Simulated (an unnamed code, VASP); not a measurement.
# NiMoSeS3 (2H-MoSSe under 1T-NiS2, AA') in two plane-wave programs, part 2 of 2

Wanted: the spread between two codes on one cell, functional and k mesh. Of the first pair: The structure shown is the start of the unnamed-code relaxation below; VASP solves that cell, so the two are compared at the walk's first step.

VASP 6.6.1 and the unnamed code.

So far: Starting point; the unnamed code: relaxation, PBE with D3(BJ); VASP: single point, PBE with D3(BJ), start cell, pair 1.

## 4. Comparison

Known differences besides the potentials themselves: the unnamed code cuts the interaction across the vacuum, VASP repeats the sheet with a dipole correction (LDIPOL); the data sets hold 66 valence electrons in the unnamed code (on its default PAW (the set named soft_2) files) and 48 in VASP; the cutoff is 420 eV in the unnamed code and 520 eV in VASP. Total energies have different zeros and are not compared.

Forces (eV/Å; atoms numbered as in POSCAR):

| atom | unnamed code x, y, z | VASP x, y, z |
| --- | --- | --- |
| Se1 | 0.000, 0.000, 1.732 | 0.000, 0.000, 1.710 |
| Mo2 | 0.000, 0.000, -0.379 | 0.000, 0.000, -0.353 |
| S3 | 0.000, 0.000, -1.270 | 0.000, 0.000, -1.274 |
| S4 | 0.000, 0.000, -2.391 | 0.000, 0.000, -2.340 |
| S5 | 0.000, 0.000, 2.366 | 0.000, 0.000, 2.315 |
| Ni6 | 0.000, 0.000, -0.059 | 0.000, 0.000, -0.058 |

The forces differ by 19 meV/Å r.m.s., which is 2.0 % of the r.m.s. force of 0.928 eV/Å (both taken over all components). Where the cell holds vacuum, a pressure given here is an average over it and none of the material.

## 5. The unnamed code: relaxation, PBE with D3(BJ)

This run makes the geometry at which the two programs are then compared.

The structure compared here is the end of the unnamed-code relaxation.

This is the run of step 2 again, met here at its other cell.

## 6. VASP: single point, PBE with D3(BJ), relaxed cell, pair 2

The same cell, functional, mesh and smearing now go to VASP, with its own data sets.

INCAR

```
SYSTEM = NiMoSeS3
PREC = Accurate
ENCUT = 520
EDIFF = 1E-06
NELM = 120
ISMEAR = -1
SIGMA = 0.05
LREAL = .FALSE.
ALGO = Normal
GGA = PE
IVDW = 12
NBANDS = 30
LASPH = .TRUE.
LORBIT = 11
LWAVE = .FALSE.
LCHARG = .FALSE.
ISIF = 2
LDIPOL = .TRUE.
IDIPOL = 3
DIPOL = 0.5 0.5 0.508
LVHAR = .TRUE.
GGA_COMPAT = .FALSE.
EFERMI = MIDGAP
NELMDL = -8
KPAR = 2
```

POSCAR

```
NiMoSeS3
1.0
    3.2628144425      0.0000000000      0.0000000000
   -1.6314072212      2.8256801950      0.0000000000
    0.0000000000      0.0000000000     47.8304841183
Se Mo S Ni
1 1 3 1
Direct
    0.3333333333      0.6666666667      0.4153616560
    0.0000000000      0.0000000000      0.4507670331
    0.3333333333      0.6666666667      0.4824229989
    0.6666666667      0.3333333333      0.5403144647
    0.0000000000      0.0000000000      0.5906010083
    0.3333333333      0.6666666667      0.5653866133
```

KPOINTS

```
Automatic mesh
0
Gamma
12 12 1
0 0 0
```

Potentials, in the order of the species: Se, Mo_sv, S and Ni (PBE family, release 64).

Command:

```sh
mpirun -np 2 vasp_std
```

Numbers of over 12 decimals in the logs are rounded to 6 here.

What it wrote:

```text
[... set-up lines as in an earlier step ...]
 entering main loop
       N       E                     dE             d eps       ncg     rms          rms(c)
DAV:   1     0.402804946718E+03    0.40280E+03   -0.20130E+04  1436   0.123E+03
DAV:   2     0.119816299294E+02   -0.39082E+03   -0.37856E+03  1546   0.286E+02
DAV:   3    -0.376252039623E+02   -0.49607E+02   -0.48420E+02  1402   0.107E+02
DAV:   4    -0.394671026769E+02   -0.18419E+01   -0.18082E+01  1476   0.232E+01
[...]
DAV:  33    -0.351541386670E+02   -0.36824E-05   -0.17380E-07   654   0.723E-03    0.111E-03
DAV:  34    -0.351541418298E+02   -0.31627E-05   -0.14188E-07   702   0.212E-03    0.106E-03
DAV:  35    -0.351541426209E+02   -0.79117E-06   -0.45256E-08   570   0.204E-03
   1 F= -.37221865E+02 E0= -.37219121E+02  d E =-.548805E-02
```

Parts of OUTCAR (step 6):

```text
 Edisp (eV)   -2.06772

  Total      -0.07477    -0.07477    -0.03139    -0.00000    -0.00000     0.00000
  in kB      -0.27166    -0.27166    -0.11405    -0.00000    -0.00000     0.00000
  external pressure =       -0.22 kB  Pullay stress =        0.00 kB

 POSITION                                       TOTAL-FORCE (eV/Angst)
 -----------------------------------------------------------------------------------
     -0.00000      1.88379     19.86695        -0.000000      0.000000     -0.034015
      0.00000      0.00000     21.56041        -0.000000      0.000000      0.043204
     -0.00000      1.88379     23.07453        -0.000000     -0.000000     -0.008611
      1.63141      0.94189     25.84350         0.000000     -0.000000      0.017634
      0.00000      0.00000     28.24873         0.000000      0.000000     -0.018096
     -0.00000      1.88379     27.04272        -0.000000      0.000000     -0.000115
 -----------------------------------------------------------------------------------
    total drift:                               -0.000000     -0.000000      0.000050

  FREE ENERGIE OF THE ION-ELECTRON SYSTEM (eV)
  ---------------------------------------------------
  free  energy   TOTEN  =       -37.2218646373 eV

  energy  without entropy=      -37.2163765901  energy(sigma->0) =      -37.21912061

[... 1 part as in an earlier step ...]

[... 2 further parts left out ...]
[key lines of the parts left out:]
E-fermi :  -2.1033
```

## 7. Comparison

What differs besides the data sets and the points named for the pairs above, as far as they apply: the data sets hold 66 valence electrons in the unnamed code (on its default PAW (the set named soft_2) files) and 48 in VASP. Total energies have different zeros and are not compared.

Both answers:

| quantity | unnamed code | VASP | difference |
| --- | --- | --- | --- |
| gap on the k mesh (eV) | 0.140 | 0.132 | +0.009 |

The largest component of a force difference here is 42 meV/Å. A gap on the mesh is an upper bound, since the band edges may lie between its points. Where the cell holds vacuum, a pressure given here is an average over it and none of the material.

## 8. Further runs

Further runs change the set-up of one program: the unnamed code's method, potentials or start, or VASP's data sets, cutoff or form of LDA. The table gives the unnamed code less VASP for each quantity, since a change that brings one quantity closer may part another.

| run | r.m.s. force difference (meV/Å) | gap on the k mesh (eV) |
| --- | --- | --- |
| as above | 14 | 0.0087 |
| VASP with the data sets Se_sv_GW, Mo_sv, S and Ni and a cutoff of 620 eV | 8.7 | 0.0087 |

## 9. Results

```json
{"r.m.s. force difference (single point, PBE with D3(BJ), start cell, pair 1)": "2.0 % of the r.m.s. force", "r.m.s. force difference (single point, PBE with D3(BJ), relaxed cell, pair 2)": "14 meV/Å"}
```

In words: The r.m.s. force difference is 14 meV/Å (single point, PBE with D3(BJ), relaxed cell, pair 2), beyond the 12 meV/Å picked in this series as the mark of a large difference. The data sets hold unlike numbers of valence electrons (66 in the unnamed code and 48 in VASP), so part of the differences may come from the potentials. Single point, PBE with D3(BJ), relaxed cell, pair 2, VASP with the data sets Se_sv_GW, Mo_sv, S and Ni and a cutoff of 620 eV: r.m.s. force difference goes from 14 to 8.7 meV/Å. How closely two codes agree says nothing of how well the functional describes the real material.

[Lines on the potential files, build, host, timing and source positions are cut from VASP's logs without a mark.]

[Logs are printed without paths, hosts, clocks, repeated set-up lines and the standing remarks that a program may print on its own settings, such as how far it seeks lower states.]

[Hosts, paths, dates, database ids (printed as entryN), source tags and the programs' standing remarks are cut or masked in the printed files.]

[VASP runs that did not converge can be left out without a line of their own.]
